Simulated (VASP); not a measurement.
Level of theory: PBEsol GGA, VASP's PBE PAW potentials (set 64) (plane waves; VASP). For the first row: Numerical set-up: 520 eV cut-off, 10×10×10 Γ-centred mesh, Gaussian smearing of 0.050 eV, potentials Al N.

```json
[
 {"system": "AlN (zinc blende)", "energy (eV/atom)": "-7.8057"},
 {"system": "Al atom", "energy (eV/atom)": "-0.2798"},
 {"system": "N atom", "energy (eV/atom)": "-3.1871"}
]
```

Atoms are spin-polarised in a large box without symmetry, with the spin fixed by Hund's rule, and may not be in the lowest state of each functional; no zero-point energy is added.

Problem. What is the cohesive energy per atom of AlN?

Solution. The references average (1×(-0.2798) + 1×(-3.1871))/2 = -1.7334 eV, so the cohesive energy is -1.7334 − (-7.8057) = 6.072 eV/atom.
